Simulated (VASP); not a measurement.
VASP runs on ZnSnO₃ (space group R3c) share one base input (PBEsol GGA, plane waves, VASP's PBE PAW potentials (set 64)) and change the settings named in each case.

### INCAR
```
SYSTEM=ZnSnO3
PREC=Accurate; ENCUT=400; LREAL=.FALSE.
LASPH=.TRUE.
EDIFF=1E-6; NELM=100; ALGO=Normal
LMAXMIX=4
ISMEAR=0; SIGMA=0.01
GGA=PS
ISIF=2
LWAVE=.FALSE.; LCHARG=.FALSE.
```

POSCAR:
```
ZnSnO3
1
    2.7257430000     1.5737090000     4.8306230000
   -2.7257430000     1.5737090000     4.8306230000
    0.0000000000    -3.1474180000     4.8306230000
Zn Sn O
2 2 6
Direct
  0.2840700000   0.2840700000   0.2840700000
  0.7840700000   0.7840700000   0.7840700000
  0.0018400000   0.0018400000   0.0018400000
  0.5018400000   0.5018400000   0.5018400000
  0.8927700000   0.2128100000   0.6071000000
  0.6071000000   0.8927700000   0.2128100000
  0.2128100000   0.6071000000   0.8927700000
  0.1071000000   0.7128100000   0.3927700000
  0.7128100000   0.3927700000   0.1071000000
  0.3927700000   0.1071000000   0.7128100000
```

### KPOINTS
```
Automatic mesh
0
Gamma
6 6 6
0.5 0.5 0.5
```

POTCAR, in this order: Zn Sn_d O (PBE.64 set). Program: vasp_std.

| change | E (eV/atom) | P (GPa) | gap on the mesh (eV) |
|---|---|---|---|
| base run | -5.8354 | -19.30 | 0.90 |
| KPOINTS 3×3×3 Γ-centred mesh | -5.8336 | -19.39 | 0.61 |
| KPOINTS 3×3×3 Γ-centred mesh shifted by (0.5, 0.5, 0.5) | -5.8360 | -19.22 | 1.43 |
| KPOINTS 4×4×4 Γ-centred mesh | -5.8353 | -19.31 | 0.61 |
| KPOINTS 4×4×4 Γ-centred mesh shifted by (0.5, 0.5, 0.5) | -5.8354 | -19.30 | 1.15 |
| KPOINTS 5×5×5 Γ-centred mesh | -5.8352 | -19.32 | 0.61 |
| KPOINTS 5×5×5 Γ-centred mesh shifted by (0.5, 0.5, 0.5) | -5.8353 | -19.31 | 0.99 |
| KPOINTS 6×6×6 Γ-centred mesh | -5.8354 | -19.31 | 0.61 |
| KPOINTS 6×6×6 Γ-centred mesh shifted by (0, 0, 0.5) | -5.8352 | -19.32 | 0.93 |
| LDAU = .TRUE., LDAUJ = 0 0 0, LDAUL = 2 -1 -1, LDAUTYPE = 2, LDAUU = 1.0 0 0 | -5.8253 | -19.73 | 0.96 |
| LDAU = .TRUE., LDAUJ = 0 0 0, LDAUL = 2 -1 -1, LDAUTYPE = 2, LDAUU = 2.0 0 0 | -5.8169 | -20.49 | 1.01 |
| LDAU = .TRUE., LDAUJ = 0 0 0, LDAUL = 2 -1 -1, LDAUTYPE = 2, LDAUU = 3.0 0 0 | -5.8101 | -20.66 | 1.06 |
| LDAU = .TRUE., LDAUJ = 0 0 0, LDAUL = 2 -1 -1, LDAUTYPE = 2, LDAUU = 4.0 0 0 | -5.8051 | -21.17 | 1.09 |
Energies of different potentials or functionals have different zeros. The shifted meshes leave out Γ and so give too wide a gap: 0.90 eV in the base run against 0.61 eV on the Γ-centred meshes. The runs with U on Zn d use the base run's shifted mesh, so their gaps show the trend with U, not the true gap. Their pressures don't change smoothly with U, so only the overall trend counts.

The structure comes from a computed database's ZnSnO3 entry; how it stands against other phases isn't given here. The cell was not relaxed at this level, and the large negative pressure shows that it is stretched well beyond its PBEsol volume. The gaps are those of this stretched cell, not of ZnSnO₃ at equilibrium.
